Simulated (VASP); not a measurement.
VASP runs on KAg₂AsO₄ (space group I-42m) share one base input (PBEsol GGA, plane waves, VASP's PBE PAW potentials (set 64)) and change the settings named in each case.

POSCAR:
```
KAg2AsO4
1
   -3.0037450000     3.0037450000     3.6043250000
    3.0037450000    -3.0037450000     3.6043250000
    3.0037450000     3.0037450000    -3.6043250000
K Ag As O
1 2 1 4
Direct
  0.5000000000   0.5000000000   0.0000000000
  0.7500000000   0.2500000000   0.5000000000
  0.2500000000   0.7500000000   0.5000000000
  0.0000000000   0.0000000000   0.0000000000
  0.6944300000   0.0304300000   0.0000000000
  0.9695700000   0.9695700000   0.6640000000
  0.0304300000   0.6944300000   0.0000000000
  0.3055700000   0.3055700000   0.3360000000
```

### INCAR
```
SYSTEM=KAg2AsO4
PREC=Accurate
NELM=100   ! most electronic steps
LMAXMIX=4   ! l cut-off of mixed one-centre charges
GGA=PS
ENCUT=400   ! plane-wave cut-off (eV)
LCHARG=.FALSE.
ISIF=2   ! forces and stress, cell fixed
LREAL=.FALSE.
SIGMA=0.02
ISMEAR=-1   ! Fermi-Dirac
ALGO=Normal
LASPH=.TRUE.   ! aspherical one-centre terms
EDIFF=1E-6
LWAVE=.FALSE.
```

File KPOINTS:
```
Automatic mesh
0
Gamma
5 5 5
0 0 0
```

POTCAR, in this order: K_sv Ag As O (PBE.64 set). Program: vasp_std.

Problem. The input is changed, and against the base run the pressure falls by 0.02 GPa; the largest force falls by 0.002 eV/Å; the band gap decreases by 0.01 eV. What was changed between the two runs?
A. GGA_COMPAT = .FALSE., LNONCOLLINEAR = .TRUE., LSORBIT = .TRUE., MAGMOM = 0.0 0.0 0.0 0.0 0.0 0.0 0.0 0.0 0.0 0.0 0.0 0.0 0.0 0.0 0.0 0.0 0.0 0.0 0.0 0.0 0.0 0.0 0.0 0.0, program vasp_ncl
B. GGA removed, POTCAR K_sv Ag As O (LDA.64 set)
C. KPOINTS 6×6×6 Γ-centred mesh

Solution. A, GGA_COMPAT = .FALSE., LNONCOLLINEAR = .TRUE., LSORBIT = .TRUE., MAGMOM = 0.0 0.0 0.0 0.0 0.0 0.0 0.0 0.0 0.0 0.0 0.0 0.0 0.0 0.0 0.0 0.0 0.0 0.0 0.0 0.0 0.0 0.0 0.0 0.0, program vasp_ncl

At this cut-off the stress carries a Pulay error, which pulls relaxed volumes low.

The structure comes from a computed database's KAg2AsO4 entry (I-42m); how it stands against other phases isn't given here. The cell was not relaxed at this level, forces remain on its atoms, and it may have been scaled.
